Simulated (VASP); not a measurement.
# Dy in VASP: single point with PBE

Aim: the single point of Dy with PBE.

Everything below comes from runs of VASP 6.6.1. Logs are shortened: lines on timing, memory, paths and dates and some standing lists are left out, and cuts for length are marked.

**1. The cell of the first run**

The cell holds a cluster in a box, 1 atom: a = 10.660 Å, b = 11.300 Å, c = 10.127 Å, α = 90.00°, β = 90.00°, γ = 90.00°.

**2. Single point, PBE**

Input file INCAR:

```
PREC = Accurate ; ENCUT = 520
EDIFF = 1E-6 ; ISMEAR = -1
SIGMA = 0.1 ; LREAL = F
LASPH = T ; NELM = 200
ALGO = Normal ; ISIF = 2
LWAVE = F ; LCHARG = F
GGA = PE ; NBANDS = 16
GGA_COMPAT = F ; LMAXMIX = 6
```

Input file KPOINTS:

```
regular mesh
0
Gamma
  1 1 1
```

Input file POSCAR:

```
Dy
1.0
   10.6600000000      0.0000000000      0.0000000000
    0.0000000000     11.3000000000      0.0000000000
    0.0000000000      0.0000000000     10.1270000000
Dy
1
Direct
    0.5100000000      0.5200000000      0.4900000000
```

Potentials or basis: VASP PAW PBE potentials, release 64 (Dy).

Launch:

```
$ cat potpaw_PBE.64/Dy/POTCAR > POTCAR
$ mpirun -np 1 vasp_gam > vasp.out
```

OUTCAR:

```text
PREC = Accurate
   ENCUT = 520
   EDIFF = 1E-6
   ISMEAR = -1
   LREAL = F
   LASPH = T
   NELM = 200
   ISIF = 2
   GGA = PE

 ion  position               nearest neighbor table
   1  0.510  0.520  0.490-

  LATTYP: Found a simple orthorhombic cell.
 ALAT       =    10.1270000000
 B/A-ratio  =     1.0526315789
 C/A-ratio  =     1.1158289721

  Lattice vectors:

 A1 = (   0.0000000000,   0.0000000000,  10.1270000000)
 A2 = (  10.6600000000,   0.0000000000,   0.0000000000)
 A3 = (   0.0000000000,  11.3000000000,   0.0000000000)

Analysis of symmetry for initial positions (statically):
=====================================================================
 Subroutine PRICEL returns:
 Original cell was already a primitive cell.

 Routine SETGRP: Setting up the symmetry group for a
 simple orthorhombic supercell.

 Subroutine GETGRP returns: Found  8 space group operations
 (whereof  1 operations were pure point group operations)
 out of a pool of  8 trial point group operations.

The static configuration has the point symmetry C_1 .
 The point group associated with its full space group is D_2h.

Analysis of symmetry for dynamics (positions and initial velocities):
=====================================================================
 Subroutine PRICEL returns:
 Original cell was already a primitive cell.

 Routine SETGRP: Setting up the symmetry group for a
 simple orthorhombic supercell.

 Subroutine GETGRP returns: Found  8 space group operations
 (whereof  1 operations were pure point group operations)
 out of a pool of  8 trial point group operations.

The dynamic configuration has the point symmetry C_1 .
 The point group associated with its full space group is D_2h.

 Subroutine INISYM returns: Found  8 space group operations
 (whereof  1 operations are pure point group operations),
 and found     1 'primitive' translations

----------------------------------------------------------------------------------------

                                     Primitive cell

  volume of cell :    1219.8782

  direct lattice vectors                    reciprocal lattice vectors
    10.660000000  0.000000000  0.000000000     0.093808630  0.000000000  0.000000000
     0.000000000 11.300000000  0.000000000     0.000000000  0.088495575  0.000000000
     0.000000000  0.000000000 10.127000000     0.000000000  0.000000000  0.098745927

  length of vectors
    10.660000000 11.300000000 10.127000000     0.093808630  0.088495575  0.098745927

  position of ions in fractional coordinates (direct lattice)
     0.510000000  0.520000000  0.490000000

  ion indices of the primitive-cell ions
   primitive index   ion index
                 1           1

----------------------------------------------------------------------------------------

 KPOINTS: regular mesh

Automatic generation of k-mesh.
 Grid dimensions read from file:
 generate k-points for:    1    1    1

 Generating k-lattice:

  Cartesian coordinates                     Fractional coordinates (reciprocal lattice)
     0.093808630  0.000000000  0.000000000     1.000000000  0.000000000  0.000000000
     0.000000000  0.088495575  0.000000000     0.000000000  1.000000000  0.000000000
     0.000000000  0.000000000  0.098745927     0.000000000  0.000000000  1.000000000

  Length of vectors
     0.093808630  0.088495575  0.098745927

  Shift w.r.t. Gamma in fractional coordinates (k-lattice)
     0.000000000  0.000000000  0.000000000

 Subroutine IBZKPT returns following result:
 ===========================================

 Found      1 irreducible k-points:

 Following reciprocal coordinates:
            Coordinates               Weight
  0.000000  0.000000  0.000000      1.000000
   k-points           NKPTS =      1   k-points in BZ     NKDIM =      1   number of bands    NBANDS=     16
   number of dos      NEDOS =    301   number of ions     NIONS =      1
   total plane-waves  NPLWV = 537600
   dimension x,y,z NGX =    80 NGY =   84 NGZ =   80
   dimension x,y,z NGXF=   160 NGYF=  168 NGZF=  160
   ions per type =               1
   NGX,Y,Z   is equivalent  to a cutoff of  12.48, 12.36, 13.13 a.u.
   NGXF,Y,Z  is equivalent  to a cutoff of  24.95, 24.72, 26.27 a.u.
 SYSTEM =  unknown system
   PREC   = accura    normal or accurate (medium, high low for compatibility)
   ISTART =      0    job   : 0-new  1-cont  2-samecut
   ICHARG =      2    charge: 1-file 2-atom 10-const
   ISPIN  =      1    spin polarized calculation?
   LNONCOLLINEAR =      F non collinear calculations
   LSORBIT =      F    spin-orbit coupling
   LASPH  =      T    aspherical Exc in radial PAW
   ENCUT  =  520.0 eV  38.22 Ry    6.18 a.u.  19.82 21.01 18.83*2*pi/ulx,y,z
   NELM   =    200;   NELMIN=  2; NELMDL= -5     # of ELM steps
   EDIFF  = 0.1E-05   stopping-criterion for ELM
   LREAL  =      F    real-space projection
   EDIFFG = 0.1E-04   stopping-criterion for IOM
   NSW    =      0    number of steps for IOM
   IBRION =     -1    ionic relax: 0-MD 1-quasi-New 2-CG
   NFREE  =      0    steps in history (QN), initial steepest desc. (CG)
   ISIF   =      2    stress and relaxation
   ISYM   =      2    0-nonsym 1-usesym 2-fastsym
   POTIM  = 0.5000    time-step for ionic-motion
   TEBEG  =    0.0;   TEEND  =   0.0 temperature during run
   PSTRESS=    0.0 pullay stress
   NELECT =      20.0000    total number of electrons
   NUPDOWN=      -1.0000    fix difference up-down
   EMIN   =  10.00;   EMAX   =-10.00  energy-range for DOS
   EFERMI =   0.00;   METHOD = LEGACY
   ISMEAR =    -1;   SIGMA  =   0.10  broadening in eV -4-tet -1-fermi 0-gaus
   EFERMI_NEDOS =   21; number of points for ismear=-14 and -15
   IALGO  =     38    algorithm
   IMIX   =      4    mixing-type and parameters
     AMIX     =   0.40;   BMIX     =  1.00
     AMIX_MAG =   1.60;   BMIX_MAG =  1.00
  volume/ion in A,a.u.               =    1219.88      8232.14
  Fermi-wavevector in a.u.,A,eV,Ry     =   0.415891  0.785920  2.353334  0.172965
  Thomas-Fermi vector in A             =   1.375129
   LORBIT       =      0    0 simple, 1 ext, 2 COOP (PROOUT), +10 PAW based schemes
   GGA     = PE    functional components
   LHFCALC =     F    Hartree Fock is set to
   AEXX    =    0.0000 exact exchange contribution
   IVDW    =     0    specifies the selected vdW correction
   LEPSILON=     F    determine dielectric tensor
   LRPA    =     F    only Hartree local field effects (RPA)
 non-spin polarized calculation
  energy-cutoff  :      520.00
  volume of cell :     1219.88
 maximum number of plane-waves:     16429
 NGX is ok and might be reduce to    80
   NGX = 39   NGY = 43   NGZ = 37

 number of electron      20.0000009 magnetization

 Free energy of the ion-electron system (eV)
  ---------------------------------------------------
  ext. energy  EPLUGINS =         0.00000000
  ---------------------------------------------------
  free energy    TOTEN  =        -2.39989596 eV

  energy without entropy =       -1.56188753  energy(sigma->0) =       -1.98089175

 E-fermi :  -2.7339     XC(G=0):  -1.3140

 val. band max:       -2.8255401450   @ k =   0.0000   0.0000   0.0000
 cond. band min:      -1.0250946371   @ k =   0.0000   0.0000   0.0000
 fundamental gap:      1.8004455078
 Fermi energy:        -2.7339202689

 k-point     1 :       0.0000    0.0000    0.0000
  band No.  band energies     occupation
      1     -48.7788      2.00000
      2     -25.2003      2.00000
      3     -25.1998      2.00000
      4     -25.1990      2.00000
      5      -3.5602      1.99948
      6      -2.8256      1.42875
[... 8 lines left out ...]
     15      -0.9767      0.00000
     16      -0.9726      0.00000

------------------------ aborting loop because EDIFF is reached ----------------------------------------

  FORCE on cell =-STRESS in cart. coord.  units (eV):
  Direction    XX          YY          ZZ          XY          YZ          ZX
  --------------------------------------------------------------------------------------
  -------------------------------------------------------------------------------------
  Total       -0.1802123     -0.1487242     -0.2240129      0.0000000      0.0000000     -0.0000000
  in kB       -0.2366893     -0.1953331     -0.2942166      0.0000000      0.0000000     -0.0000000
  external PRESSURE =      -0.2420797 kB  Pullay stress =       0.0000000 kB

 VOLUME and BASIS-vectors are now :
 -----------------------------------------------------------------------------
  energy-cutoff  :      520.00
  volume of cell :     1219.88
      direct lattice vectors                 reciprocal lattice vectors
    10.660000000  0.000000000  0.000000000     0.093808630  0.000000000  0.000000000
     0.000000000 11.300000000  0.000000000     0.000000000  0.088495575  0.000000000
     0.000000000  0.000000000 10.127000000     0.000000000  0.000000000  0.098745927

 POSITION                                       TOTAL-FORCE (eV/Angst)
 -----------------------------------------------------------------------------------
      5.43660      5.87600      4.96223         0.000000      0.000000      0.000000
 -----------------------------------------------------------------------------------
    total drift:                               -0.000082      0.000048      0.000011

  FREE ENERGIE OF THE ION-ELECTRON SYSTEM (eV)
  ---------------------------------------------------
  free  energy   TOTEN  =        -2.3998959594 eV

  energy  without entropy=       -1.5618875311  energy(sigma->0) =       -1.98089175
```

Run time: 16 min. Hardware: 1 thread of Intel Xeon Platinum 8488C (Sapphire Rapids), shared host; peak memory 0.89 GiB.

What came out:

```yaml
Free_energy: -2.3999 eV
Gap_between_the_frontier_levels: zero (filled and empty bands touch)
```

Caveat: spin-orbit coupling is left out, which moves the levels of the heavy elements; semilocal functionals describe open f shells poorly, which spoils levels, moments and volumes. Spin polarisation is off, so any magnetic state and its effect on volume and gap are missing.
